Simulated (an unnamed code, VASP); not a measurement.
# Cross-check of TiSeS between VASP and the unnamed code

One calculation is typed for both programs; each brings its own data sets. How far apart do they land? The cell is taken from a series of runs on this material, whose earlier steps may have relaxed, scaled, displaced or heated it; both programs get it as it stands.

Calculated with the unnamed code; plane waves, with VASP 6.6.1 beside it; PBEsol.

## (1) The structure

The cell holds 3 atoms: 1 Ti, 1 S and 1 Se. Its edges and angles: a = 3.342 Å, b = 3.342 Å, c = 30.000 Å, α = 90.0°, β = 90.0°, γ = 120.0°. Vacuum lies along c.

Structure file:

```xyz
3
Lattice="3.3417 0.0000 0.0000 -1.6709 2.8940 0.0000 0.0000 0.0000 30.0000" Properties=species:S:1:pos:R:3
Ti    0.0000    0.0000   10.0574
S     0.0000    1.9294   11.4363
Se    1.6709    0.9647    8.4063
```

## (2) VASP: zone-centre phonons, PBEsol, pair 1

Second derivatives magnify differences that forces hide, and they need a tight electronic threshold.

Lines of VASP's logs that name or quote its potential files are left out.

File INCAR:

```
SYSTEM = TiSeS
PREC = Accurate
ENCUT = 500
EDIFF = 1E-08
NELM = 120
ISMEAR = 1
SIGMA = 0.2
LREAL = .FALSE.
ALGO = Normal
GGA = PS
NBANDS = 18
LASPH = .TRUE.
LORBIT = 11
LWAVE = .FALSE.
LCHARG = .FALSE.
ISIF = 2
IBRION = 8
GGA_COMPAT = .FALSE.
NELMDL = -8
KPAR = 2
```

File POSCAR:

```
TiSeS
1.0
    3.3417464737      0.0000000000      0.0000000000
   -1.6708732369      2.8940373392      0.0000000000
    0.0000000000      0.0000000000     30.0000000000
Ti S Se
1 1 1
Direct
    0.0000000000      0.0000000000      0.3352471061
    0.3333333333      0.6666666667      0.3812102464
    0.6666666667      0.3333333333      0.2802093142
```

File KPOINTS:

```
Automatic mesh
0
Gamma
15 15 1
0 0 0
```

Potentials, in the order of the species: Ti_sv, S and Se (PBE family, release 64).

Command:

```bash
$ mpirun -np 2 vasp_std
```

Numbers of over 12 decimals in the logs are rounded to 6 here.

Output:

```text
[banner, memory and clock lines left out]
running    2 mpi-ranks, on    1 nodes
 distrk:  each k-point on    1 cores,    2 groups
 distr:  one band on    1 cores,    1 groups

 POSCAR found type information on POSCAR TiS Se
 POSCAR found :  3 types and       3 ions
|                                                                             |
|               ----> ADVICE to this user running VASP <----                  |
|                                                                             |
|     You enforced a specific xc type in the INCAR file but a different       |
|     [... a line on the potential file left out ...]
|     I HOPE YOU KNOW WHAT YOU ARE DOING!                                     |
|                                                                             |

 LDA part: xc-table for (Slater+PW92), standard interpolation
 POSCAR, INCAR and KPOINTS ok, starting setup
 FFT: planning ... GRIDC
 FFT: planning ... GRID_SOFT
 FFT: planning ... GRID
 WAVECAR not read
 entering main loop
       N       E                     dE             d eps       ncg     rms          rms(c)
DAV:   1     0.170562126245E+03    0.17056E+03   -0.10557E+04  1196   0.980E+02
DAV:   2     0.212311500437E+01   -0.16844E+03   -0.16409E+03  1290   0.242E+02
DAV:   3    -0.221536183917E+02   -0.24277E+02   -0.24112E+02  1676   0.849E+01
DAV:   4    -0.232112811287E+02   -0.10577E+01   -0.10557E+01  1350   0.175E+01
DAV:   5    -0.232919720343E+02   -0.80691E-01   -0.80672E-01  1500   0.387E+00
DAV:   6    -0.232930417850E+02   -0.10698E-02   -0.10697E-02  1416   0.516E-01
DAV:   7    -0.232930744074E+02   -0.32622E-04   -0.32621E-04  1494   0.812E-02
DAV:   8    -0.232930747314E+02   -0.32394E-06   -0.32444E-06  1448   0.890E-03    0.142E+01
DAV:   9    -0.214610187930E+02    0.18321E+01   -0.29839E+01  1160   0.447E+01    0.997E+00
DAV:  10    -0.206745822813E+02    0.78644E+00   -0.19749E+01  1266   0.331E+01    0.599E+00
DAV:  11    -0.202674171313E+02    0.40717E+00   -0.37993E+00  1092   0.157E+01    0.188E+00
DAV:  12    -0.202323255912E+02    0.35092E-01   -0.22202E-01  1112   0.385E+00    0.730E-01
DAV:  13    -0.202282897687E+02    0.40358E-02   -0.14384E-02  1260   0.930E-01    0.435E-01
DAV:  14    -0.202265735187E+02    0.17163E-02   -0.36708E-03  1176   0.430E-01    0.215E-01
[...]
DAV:  27    -0.202269392549E+02   -0.22823E-05   -0.35587E-08  1198   0.716E-04    0.568E-04
DAV:  28    -0.202269412972E+02   -0.20423E-05   -0.52201E-08  1066   0.109E-03    0.251E-04
DAV:  29    -0.202269418817E+02   -0.58449E-06   -0.13684E-08  1012   0.809E-04    0.375E-04
DAV:  30    -0.202269421472E+02   -0.26556E-06   -0.39719E-09   862   0.472E-04    0.949E-05
DAV:  31    -0.202269422048E+02   -0.57546E-07   -0.48638E-10   822   0.137E-04    0.962E-05
DAV:  32    -0.202269422394E+02   -0.34665E-07    0.74987E-11   692   0.818E-05    0.486E-05
DAV:  33    -0.202269422515E+02   -0.12110E-07    0.14535E-10   684   0.628E-05    0.186E-05
DAV:  34    -0.202269422550E+02   -0.34825E-08    0.24492E-10   634   0.309E-05
   1 F= -.20226942E+02 E0= -.20227547E+02  d E =0.181381E-02
 Linear response reoptimize wavefunctions to high precision
DAV:   1    -0.202269422557E+02   -0.65484E-09    0.26536E-10   732   0.156E-05
DAV:   2    -0.202269422557E+02   -0.30923E-10    0.27350E-10   644   0.649E-06
 Linear response DOF=           6
 Linear response progress:
  Degree of freedom:   1/  6
       N       E                     dE             d eps       ncg     rms          rms(c)
RMM:   1    -0.708367191742E+00   -0.70837E+00    0.12222E+01  4071   0.133E+02
RMM:   2    -0.677902289418E+00    0.30465E-01   -0.32204E-01  7174   0.471E+00    0.238E-01
RMM:   3    -0.675427121431E+00    0.24752E-02   -0.24469E-02  8205   0.106E+00    0.121E-01
[...]
Linear response progress:
  Degree of freedom:   2/  6
       N       E                     dE             d eps       ncg     rms          rms(c)
RMM:   1    -0.814380961453E+00   -0.81438E+00    0.19387E+01   972   0.138E+02
RMM:   2    -0.782413814592E+00    0.31967E-01   -0.28244E-01  1634   0.411E+00    0.263E-01
RMM:   3    -0.778733096846E+00    0.36807E-02   -0.28717E-02  1848   0.105E+00    0.153E-01
RMM:   4    -0.779463667808E+00   -0.73057E-03   -0.18100E-02  1954   0.577E-01    0.132E-01
RMM:   5    -0.779618800691E+00   -0.15513E-03   -0.20571E-03  2008   0.281E-01    0.510E-02
RMM:   6    -0.780493781916E+00   -0.87498E-03   -0.65673E-04  2351   0.127E-01    0.169E-02
RMM:   7    -0.780750640173E+00   -0.25686E-03   -0.14424E-04  2302   0.568E-02    0.482E-03
RMM:   8    -0.780754812422E+00   -0.41722E-05   -0.52989E-05  2522   0.290E-02    0.305E-03
RMM:   9    -0.780786926356E+00   -0.32114E-04   -0.96535E-06  2382   0.140E-02    0.142E-03
RMM:  10    -0.780808521735E+00   -0.21595E-04   -0.16478E-06  2423   0.828E-03    0.402E-04
RMM:  11    -0.780816920918E+00   -0.83992E-05   -0.36259E-06  2379   0.475E-03    0.416E-04
RMM:  12    -0.780824336491E+00   -0.74156E-05   -0.19817E-06  2315   0.323E-03    0.267E-04
RMM:  13    -0.780817647108E+00    0.66894E-05   -0.11178E-06  2436   0.210E-03    0.127E-04
RMM:  14    -0.780818890075E+00   -0.12430E-05   -0.46728E-07  2398   0.151E-03    0.519E-05
RMM:  15    -0.780819286067E+00   -0.39599E-06    0.61350E-07  2475   0.109E-03    0.391E-05
[...]
RMM:  10    -0.981384470182E-01    0.24414E-06    0.62917E-06 10818   0.165E-03    0.116E-04
RMM:  11    -0.981385948914E-01   -0.14787E-06   -0.57301E-06 10878   0.919E-04    0.100E-04
RMM:  12    -0.981382018250E-01    0.39307E-06    0.31390E-07 10838   0.496E-04    0.507E-05
RMM:  13    -0.981381448814E-01    0.56944E-07   -0.22716E-06 10776   0.289E-04    0.240E-05
RMM:  14    -0.981381515528E-01   -0.66714E-08   -0.25630E-07 11068   0.163E-04    0.118E-05
RMM:  15    -0.981381996451E-01   -0.48092E-07   -0.55684E-07 10889   0.965E-05    0.575E-06
RMM:  16    -0.981382114876E-01   -0.11843E-07   -0.37636E-09 11059   0.581E-05    0.119E-06
RMM:  17    -0.981382198691E-01   -0.83815E-08   -0.17634E-07 10739   0.371E-05    0.185E-06
RMM:  18    -0.981382304719E-01   -0.10603E-07    0.16615E-08 10814   0.257E-05    0.230E-06
RMM:  19    -0.981382237741E-01    0.66978E-08   -0.55696E-08 10531   0.190E-05    0.100E-06
 first order change of Fermi-energy   0.34282E-03
 force on displaced ion       2 direction 1 :  -5.126   0.001   0.002
 Linear response progress:
  Degree of freedom:   4/  6
       N       E                     dE             d eps       ncg     rms          rms(c)
RMM:   1    -0.168377567133E+00   -0.16838E+00   -0.15363E-01  2390   0.213E+00
RMM:   2    -0.150690315315E+00    0.17687E-01   -0.12172E-02  1971   0.618E-01    0.201E-01
RMM:   3    -0.151023649497E+00   -0.33333E-03   -0.18583E-03  1852   0.318E-01    0.167E-01
RMM:   4    -0.150965136667E+00    0.58513E-04   -0.70294E-04  1878   0.231E-01    0.755E-02
RMM:   5    -0.151094675339E+00   -0.12954E-03   -0.34435E-04  2052   0.108E-01    0.319E-02
RMM:   6    -0.151129805679E+00   -0.35130E-04   -0.11367E-04  2261   0.584E-02    0.177E-02
RMM:   7    -0.151099325691E+00    0.30480E-04   -0.30550E-05  2364   0.300E-02    0.842E-03
RMM:   8    -0.151089059706E+00    0.10266E-04   -0.10660E-05  2270   0.157E-02    0.216E-03
RMM:   9    -0.151096756961E+00   -0.76973E-05   -0.83582E-06  2399   0.751E-03    0.239E-03
RMM:  10    -0.151094861255E+00    0.18957E-05   -0.45453E-08  2379   0.457E-03    0.502E-04
RMM:  11    -0.151093487250E+00    0.13740E-05   -0.28756E-06  2425   0.211E-03    0.190E-04
RMM:  12    -0.151092366006E+00    0.11212E-05   -0.28885E-06  2458   0.110E-03    0.105E-04
RMM:  13    -0.151092018433E+00    0.34757E-06   -0.27128E-06  2464   0.578E-04    0.860E-05
RMM:  14    -0.151091599318E+00    0.41911E-06   -0.24400E-07  2251   0.438E-04    0.112E-04
RMM:  15    -0.151091329439E+00    0.26988E-06    0.22660E-07  2306   0.309E-04    0.498E-05
RMM:  16    -0.151091281546E+00    0.47893E-07   -0.28492E-07  2399   0.178E-04    0.258E-05
RMM:  17    -0.151091260770E+00    0.20776E-07   -0.42425E-08  2489   0.973E-05    0.162E-05
RMM:  18    -0.151091257105E+00    0.36646E-08   -0.34219E-08  2322   0.724E-05    0.461E-06
 first order change of Fermi-energy  -0.87903E+00
 force on displaced ion       2 direction 3 :  -0.000  -0.000 -10.356
 Linear response progress:
  Degree of freedom:   5/  6
       N       E                     dE             d eps       ncg     rms          rms(c)
RMM:   1    -0.770449963572E-01   -0.77045E-01   -0.22645E-02  9956   0.137E+00
RMM:   2    -0.718069248914E-01    0.52381E-02   -0.49831E-03  7891   0.376E-01    0.712E-02
RMM:   3    -0.721281070412E-01   -0.32118E-03   -0.13733E-03  9383   0.138E-01    0.419E-02
RMM:   4    -0.724983276847E-01   -0.37022E-03   -0.29184E-04  9287   0.767E-02    0.790E-03
RMM:   5    -0.724906712551E-01    0.76564E-05   -0.89694E-05 10064   0.342E-02    0.492E-03
RMM:   6    -0.724887212916E-01    0.19500E-05   -0.15597E-05  9886   0.152E-02    0.236E-03
RMM:   7    -0.724911881932E-01   -0.24669E-05   -0.31800E-06  9780   0.806E-03    0.196E-03
RMM:   8    -0.724933910111E-01   -0.22028E-05   -0.22043E-06  9728   0.445E-03    0.748E-04
RMM:   9    -0.724951136282E-01   -0.17226E-05    0.55554E-07 10705   0.235E-03    0.201E-04
RMM:  10    -0.724953991532E-01   -0.28552E-06    0.52529E-07 10814   0.109E-03    0.114E-04
RMM:  11    -0.724957575124E-01   -0.35836E-06    0.29627E-07 10926   0.592E-04    0.309E-05
RMM:  12    -0.724957408389E-01    0.16674E-07    0.11489E-07 11052   0.311E-04    0.196E-05
RMM:  13    -0.724957582753E-01   -0.17436E-07   -0.34813E-08 10877   0.175E-04    0.631E-06
RMM:  14    -0.724957674109E-01   -0.91356E-08    0.12974E-09 11090   0.982E-05    0.576E-06
 first order change of Fermi-energy   0.38356E-03
 force on displaced ion       3 direction 1 :  -2.967  -0.000  -0.002
 Linear response progress:
  Degree of freedom:   6/  6
       N       E                     dE             d eps       ncg     rms          rms(c)
RMM:   1    -0.134681282396E+00   -0.13468E+00   -0.39318E-03  2352   0.161E+00
RMM:   2    -0.127846793115E+00    0.68345E-02   -0.49981E-03  1942   0.390E-01    0.126E-01
RMM:   3    -0.128038656483E+00   -0.19186E-03   -0.10782E-03  2075   0.170E-01    0.972E-02
RMM:   4    -0.128201608486E+00   -0.16295E-03   -0.45117E-04  2060   0.149E-01    0.633E-02
RMM:   5    -0.128264180982E+00   -0.62572E-04   -0.15717E-04  2033   0.757E-02    0.156E-02
RMM:   6    -0.128246905943E+00    0.17275E-04   -0.64071E-05  2388   0.386E-02    0.103E-02
RMM:   7    -0.128241652974E+00    0.52530E-05   -0.13986E-05  2390   0.192E-02    0.588E-03
RMM:   8    -0.128241400021E+00    0.25295E-06   -0.69567E-06  2414   0.954E-03    0.269E-03
RMM:   9    -0.128246068896E+00   -0.46689E-05   -0.94928E-06  2408   0.516E-03    0.105E-03
RMM:  10    -0.128246867952E+00   -0.79906E-06    0.49394E-06  2459   0.269E-03    0.602E-04
RMM:  11    -0.128247150831E+00   -0.28288E-06   -0.19326E-06  2410   0.162E-03    0.165E-04
RMM:  12    -0.128246830858E+00    0.31997E-06   -0.70072E-07  2440   0.872E-04    0.204E-04
RMM:  13    -0.128246930276E+00   -0.99418E-07   -0.15861E-06  2385   0.502E-04    0.713E-05
RMM:  14    -0.128247163023E+00   -0.23275E-06   -0.30246E-07  2349   0.339E-04    0.737E-05
RMM:  15    -0.128247284828E+00   -0.12180E-06   -0.56529E-07  2409   0.172E-04    0.583E-05
RMM:  16    -0.128247450788E+00   -0.16596E-06   -0.28166E-09  2282   0.118E-04    0.361E-05
RMM:  17    -0.128247536860E+00   -0.86072E-07   -0.16729E-07  2317   0.861E-05    0.100E-05
RMM:  18    -0.128247549983E+00   -0.13123E-07   -0.86724E-08  2471   0.469E-05    0.502E-06
RMM:  19    -0.128247554984E+00   -0.50016E-08   -0.60481E-08  2468   0.298E-05    0.115E-05
 first order change of Fermi-energy  -0.55794E+00
 force on displaced ion       3 direction 3 :  -0.000   0.000  -9.908
 Linear response finished
```

OUTCAR, selected parts (step 2):

```text
ion  position               nearest neighbor table
   1  0.000  0.000  0.335-   2 2.37   2 2.37   2 2.37   3 2.54   3 2.54   3 2.54
   2  0.333  0.667  0.381-   1 2.37   1 2.37   1 2.37
   3  0.667  0.333  0.280-   1 2.54   1 2.54   1 2.54

  LATTYP: Found a hexagonal cell.
 ALAT       =     3.3417464737
 C/A-ratio  =     8.9773417092

 Subroutine GETGRP returns: Found  6 space group operations
 (whereof  6 operations were pure point group operations)

The static configuration has the point symmetry C_3v.

 Found     27 irreducible k-points:

   k-points           NKPTS =     27   k-points in BZ     NKDIM =     27   number of bands    NBANDS=     18

   dimension x,y,z NGX =    24 NGY =   24 NGZ =  224
   dimension x,y,z NGXF=    48 NGYF=   48 NGZF=  448

   ENCUT  =  500.0 eV  36.75 Ry    6.06 a.u.   6.09  6.09 54.70*2*pi/ulx,y,z

   NELECT =      24.0000    total number of electrons

 k-points in reciprocal lattice and weights: Automatic mesh
   0.00000000  0.00000000  0.00000000       0.004
   0.06666667  0.00000000  0.00000000       0.027
   0.13333333  0.00000000  0.00000000       0.027
   0.20000000  0.00000000  0.00000000       0.027
   0.26666667  0.00000000  0.00000000       0.027
   0.33333333  0.00000000  0.00000000       0.027
   0.40000000  0.00000000  0.00000000       0.027
   0.46666667  0.00000000  0.00000000       0.027
   0.06666667  0.06666667  0.00000000       0.027
[...]
0.33333333  0.26666667  0.00000000       0.053
   0.33333333  0.33333333  0.00000000       0.009

 average (electrostatic) potential at core
       1 -84.3894       2 -94.5516       3 -60.9927

  Total        1.0956919      1.0956919      0.0514363     -0.0000000      0.0000000     -0.0000000
  in kB        6.0506240      6.0506240      0.2840412     -0.0000000      0.0000000     -0.0000000
  external PRESSURE =       4.1284297 kB  Pullay stress =       0.0000000 kB

  energy-cutoff  :      500.00
  volume of cell :      290.13
      direct lattice vectors                 reciprocal lattice vectors
     3.341746474  0.000000000  0.000000000     0.299244724  0.172769022  0.000000000
    -1.670873237  2.894037339  0.000000000     0.000000000  0.345538043  0.000000000
     0.000000000  0.000000000 30.000000000     0.000000000  0.000000000  0.033333333

 POSITION                                       TOTAL-FORCE (eV/Angst)
 -----------------------------------------------------------------------------------
      0.00000      0.00000     10.05741         0.000000     -0.000000      0.007885
     -0.00000      1.92936     11.43631        -0.000000      0.000000      0.019336
      1.67087      0.96468      8.40628         0.000000      0.000000     -0.027221
 -----------------------------------------------------------------------------------
    total drift:                               -0.000000      0.000000     -0.000408

 Eigenvectors and eigenvalues of the dynamical matrix
 ----------------------------------------------------

   1 f  =   11.665871 THz    73.298830 2PiTHz  389.131575 cm-1    48.246145 meV
             X         Y         Z           dx          dy          dz
      0.000000  0.000000 10.057413     0.000000   -0.000000    0.741364
     -0.000000  1.929358 11.436307     0.000000   -0.000000   -0.651084
      1.670873  0.964679  8.406279    -0.000000    0.000000   -0.162693

   2 f  =    7.532816 THz    47.330082 2PiTHz  251.267710 cm-1    31.153212 meV
             X         Y         Z           dx          dy          dz
      0.000000  0.000000 10.057413     0.000000    0.000000   -0.385716
     -0.000000  1.929358 11.436307     0.000000   -0.000000   -0.611773
      1.670873  0.964679  8.406279    -0.000000   -0.000000    0.690620

   3 f  =    7.240575 THz    45.493871 2PiTHz  241.519569 cm-1    29.944597 meV
             X         Y         Z           dx          dy          dz
      0.000000  0.000000 10.057413    -0.444341    0.246198   -0.000000
     -0.000000  1.929358 11.436307     0.742441   -0.411367    0.000000
      1.670873  0.964679  8.406279    -0.128277    0.071075   -0.000000

   4 f  =    7.240575 THz    45.493871 2PiTHz  241.519569 cm-1    29.944597 meV
             X         Y         Z           dx          dy          dz
      0.000000  0.000000 10.057413    -0.246198   -0.444341   -0.000000
     -0.000000  1.929358 11.436307     0.411367    0.742441   -0.000000
      1.670873  0.964679  8.406279    -0.071075   -0.128277   -0.000000

   5 f  =    4.094286 THz    25.725158 2PiTHz  136.570682 cm-1    16.932599 meV
             X         Y         Z           dx          dy          dz
      0.000000  0.000000 10.057413    -0.581602    0.322252    0.000000
     -0.000000  1.929358 11.436307    -0.243320    0.134818   -0.000000
      1.670873  0.964679  8.406279     0.606337   -0.335957    0.000000

   6 f  =    4.094286 THz    25.725158 2PiTHz  136.570682 cm-1    16.932599 meV
             X         Y         Z           dx          dy          dz
      0.000000  0.000000 10.057413     0.322252    0.581602   -0.000000
     -0.000000  1.929358 11.436307     0.134818    0.243320   -0.000000
      1.670873  0.964679  8.406279    -0.335957   -0.606337   -0.000000

   7 f/i=    0.003255 THz     0.020454 2PiTHz    0.108588 cm-1     0.013463 meV
             X         Y         Z           dx          dy          dz
      0.000000  0.000000 10.057413    -0.000000   -0.000000   -0.549183
     -0.000000  1.929358 11.436307    -0.000000   -0.000000   -0.449248
      1.670873  0.964679  8.406279    -0.000000   -0.000000   -0.704680

   8 f/i=    0.008608 THz     0.054088 2PiTHz    0.287143 cm-1     0.035601 meV
             X         Y         Z           dx          dy          dz
      0.000000  0.000000 10.057413    -0.361846   -0.410984    0.000000
     -0.000000  1.929358 11.436307    -0.297129   -0.337479    0.000000
      1.670873  0.964679  8.406279    -0.466321   -0.529647    0.000000

   9 f/i=    0.008608 THz     0.054088 2PiTHz    0.287143 cm-1     0.035601 meV
             X         Y         Z           dx          dy          dz
      0.000000  0.000000 10.057413    -0.410984    0.361846   -0.000000
     -0.000000  1.929358 11.436307    -0.337479    0.297129   -0.000000
      1.670873  0.964679  8.406279    -0.529647    0.466321   -0.000000

 ELASTIC MODULI CONTR FROM IONIC RELAXATION (kBar)
 Direction    XX          YY          ZZ          XY          YZ          ZX
 --------------------------------------------------------------------------------
 XX         -94.6290    -59.6870   -152.1459      0.0000     49.2205     -0.0000
 YY         -59.6870    -94.6290   -152.1459      0.0000    -49.2205      0.0000
 ZZ        -152.1459   -152.1459   -305.6186      0.0000     -0.0000      0.0000
 XY           0.0000      0.0000      0.0000    -17.4710      0.0000     44.9610
 YZ          49.2205    -49.2205     -0.0000      0.0000   -154.7508      0.0000
 ZX          -0.0000      0.0000      0.0000     44.9610      0.0000   -124.9249
 --------------------------------------------------------------------------------
```

(Continued in part 2 of 2.)

[Lines on the potential files, build, host, timing and source positions are cut from VASP's logs without a mark.]

[Logs are printed without paths, hosts, clocks, repeated set-up lines and the standing remarks that a program may print on its own settings, such as how far it seeks lower states.]

[Hosts, paths, dates, database ids (printed as entryN), source tags and the programs' standing remarks are cut or masked in the printed files.]

[VASP runs that did not converge can be left out without a line of their own.]
